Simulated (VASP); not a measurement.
Computed with revTPSS meta-GGA, VASP's PBE PAW potentials (set 64) (plane waves; VASP 6.6.1).

A VASP calculation is set up with these files.

INCAR:
```
LMAXMIX = 4   ! l cut-off of mixed one-centre charges
ALGO = Normal   ! blocked Davidson
NELM = 100
EDIFF = 1E-7   ! SCF stop (eV)
ISIF = 2
LWAVE = .FALSE.
ISMEAR = 0   ! Gaussian
ENCUT = 520   ! plane-wave cut-off (eV)
SIGMA = 0.05   ! width (eV)
LMIXTAU = .TRUE.
PREC = Accurate
SYSTEM = Li2Se
METAGGA = RTPSS
LCHARG = .FALSE.
LREAL = .FALSE.   ! projection in real space or not
LASPH = .TRUE.
```

File POSCAR:
```
Li2Se
1.0
  0.0000000000   3.0101829412   3.0101829412
  3.0101829412   0.0000000000   3.0101829412
  3.0101829412   3.0101829412   0.0000000000
Li Se
2 1
Direct
  0.2500000000   0.2500000000   0.2500000000
  0.7500000000   0.7500000000   0.7500000000
  0.0000000000   1.0000000000   1.0000000000
```

KPOINTS:
```
Automatic mesh
0
Gamma
7 7 7
0 0 0
```

POTCAR, in this order: Li_sv Se (PBE.64 set). Program: vasp_std.

The run wrote:

File OSZICAR:
```
       N       E                     dE             d eps       ncg     rms          rms(c)
DAV:   1     0.564473053839E+02    0.56447E+02   -0.57243E+03   400   0.125E+03
DAV:   2     0.302139624434E+01   -0.53426E+02   -0.50688E+02   568   0.279E+02
DAV:   3    -0.648796552432E+01   -0.95094E+01   -0.90040E+01   752   0.101E+02
DAV:   4    -0.812634825816E+01   -0.16384E+01   -0.16267E+01   696   0.451E+01
DAV:   5    -0.828416973701E+01   -0.15782E+00   -0.15757E+00   742   0.141E+01    0.373E+00
DAV:   6    -0.434400415864E+01    0.39402E+01   -0.11530E+01   400   0.459E+01    0.169E+00
DAV:   7    -0.523350524431E+01   -0.88950E+00   -0.47577E+00   612   0.250E+01    0.228E+00
DAV:   8    -0.553836550708E+01   -0.30486E+00   -0.82169E-01   418   0.109E+01    0.136E+00
DAV:   9    -0.635558988866E+01   -0.81722E+00   -0.34107E+00   678   0.121E+01    0.194E+00
DAV:  10    -0.478176819787E+01    0.15738E+01   -0.99579E+06   400   0.457E+07    0.143E+00
DAV:  11    -0.612370971622E+01   -0.13419E+01   -0.57292E+00   404   0.350E+01    0.993E-01
DAV:  12    -0.547376381032E+01    0.64995E+00   -0.38713E-01   550   0.570E+00    0.637E-01
DAV:  13    -0.528982101490E+01    0.18394E+00   -0.26023E-01   438   0.661E+00    0.522E-01
DAV:  14    -0.533589016797E+01   -0.46069E-01   -0.46627E-02   586   0.244E+00    0.424E-01
DAV:  15    -0.535057455131E+01   -0.14684E-01   -0.22758E-03   440   0.752E-01    0.422E-01
DAV:  16    -0.535453499035E+01   -0.39604E-02   -0.24447E-03   512   0.627E-01    0.441E-01
DAV:  17    -0.532300492339E+01    0.31530E-01   -0.10133E-01   440   0.415E+00    0.541E-01
DAV:  18    -0.534927867780E+01   -0.26274E-01   -0.11560E-02   404   0.176E+00    0.651E-01
DAV:  19    -0.535607364209E+01   -0.67950E-02   -0.10875E-02   456   0.127E+00    0.727E-01
DAV:  20    -0.535158240386E+01    0.44912E-02   -0.25559E-03   422   0.847E-01    0.722E-01
DAV:  21    -0.535686558983E+01   -0.52832E-02   -0.14530E-02   400   0.129E+00    0.693E-01
DAV:  22    -0.535944258548E+01   -0.25770E-02   -0.26133E-03   474   0.742E-01    0.633E-01
DAV:  23    -0.537077861138E+01   -0.11336E-01   -0.13618E-02   550   0.146E+00    0.596E-01
DAV:  24    -0.537044379407E+01    0.33482E-03   -0.55659E-04   622   0.291E-01    0.589E-01
DAV:  25    -0.537119473781E+01   -0.75094E-03   -0.70507E-04   568   0.426E-01    0.606E-01
DAV:  26    -0.537231986171E+01   -0.11251E-02   -0.15520E-03   440   0.677E-01    0.639E-01
DAV:  27    -0.537136669173E+01    0.95317E-03   -0.26891E-04   432   0.268E-01    0.633E-01
DAV:  28    -0.537035461211E+01    0.10121E-02   -0.14527E-04   504   0.120E-01    0.629E-01
DAV:  29    -0.537106043955E+01   -0.70583E-03   -0.59029E-05   402   0.109E-01    0.583E-01
DAV:  30    -0.536667719660E+01    0.43832E-02   -0.37408E-03   474   0.898E-01    0.465E-01
DAV:  31    -0.536269534622E+01    0.39819E-02   -0.31982E-03   570   0.685E-01    0.300E-01
DAV:  32    -0.535774257247E+01    0.49528E-02   -0.37078E-03   562   0.736E-01    0.183E-01
DAV:  33    -0.535738348371E+01    0.35909E-03   -0.81773E-04   480   0.263E-01    0.124E-01
DAV:  34    -0.535985737607E+01   -0.24739E-02   -0.23364E-04   410   0.281E-01    0.105E-01
DAV:  35    -0.536276679851E+01   -0.29094E-02   -0.79977E-04   482   0.507E-01    0.833E-02
DAV:  36    -0.536464993858E+01   -0.18831E-02   -0.10681E-03   534   0.569E-01    0.565E-02
DAV:  37    -0.536498043847E+01   -0.33050E-03   -0.16908E-04   418   0.252E-01    0.243E-02
DAV:  38    -0.536508534454E+01   -0.10491E-03   -0.99578E-05   456   0.183E-01    0.118E-02
DAV:  39    -0.536508615153E+01   -0.80699E-06   -0.10257E-05   404   0.489E-02    0.243E-03
DAV:  40    -0.536508126744E+01    0.48841E-05   -0.11220E-05   416   0.568E-02    0.299E-03
DAV:  41    -0.536508549649E+01   -0.42290E-05   -0.37334E-06   428   0.307E-02    0.228E-03
DAV:  42    -0.536508546040E+01    0.36088E-07   -0.11701E-06   420   0.196E-02    0.569E-04
DAV:  43    -0.536508501045E+01    0.44995E-06   -0.19623E-07   476   0.858E-03    0.112E-03
DAV:  44    -0.536508590318E+01   -0.89272E-06   -0.70016E-07   402   0.154E-02    0.635E-04
DAV:  45    -0.536508586514E+01    0.38039E-07   -0.37021E-08   356   0.250E-03
   1 F= -.53650859E+01 E0= -.53650859E+01  d E =-.866581E-18
```

OUTCAR:
```
------------------------ aborting loop because EDIFF is reached ----------------------------------------
  FORCE on cell =-STRESS in cart. coord.  units (eV):
  Direction    XX          YY          ZZ          XY          YZ          ZX
  --------------------------------------------------------------------------------------
  Total       -0.3930819     -0.3930819     -0.3930819      0.0000000     -0.0000000      0.0000000
  in kB      -11.5447625    -11.5447625    -11.5447625      0.0000000     -0.0000000      0.0000000
  external PRESSURE =     -11.5447625 kB  Pullay stress =       0.0000000 kB
  volume of cell :       54.55
      direct lattice vectors                 reciprocal lattice vectors
     0.000000000  3.010182941  3.010182941    -0.166102861  0.166102861  0.166102861
     3.010182941  0.000000000  3.010182941     0.166102861 -0.166102861  0.166102861
     3.010182941  3.010182941  0.000000000     0.166102861  0.166102861 -0.166102861
 POSITION                                       TOTAL-FORCE (eV/Angst)
 -----------------------------------------------------------------------------------
      1.50509      1.50509      1.50509        -0.000000     -0.000000     -0.000000
      4.51527      4.51527      4.51527         0.000000      0.000000      0.000000
      0.00000      0.00000      0.00000         0.000000      0.000000     -0.000000
 -----------------------------------------------------------------------------------
    total drift:                                0.000000     -0.000000      0.000000
  FREE ENERGIE OF THE ION-ELECTRON SYSTEM (eV)
  ---------------------------------------------------
  free  energy   TOTEN  =        -5.3650858651 eV

  energy  without entropy=       -5.3650858651  energy(sigma->0) =       -5.36508587
```
(Selected blocks of OUTCAR.)

The compound is Li2Se in the antifluorite structure. This cell is one point of a volume scan, at 1.03 of the reference volume.
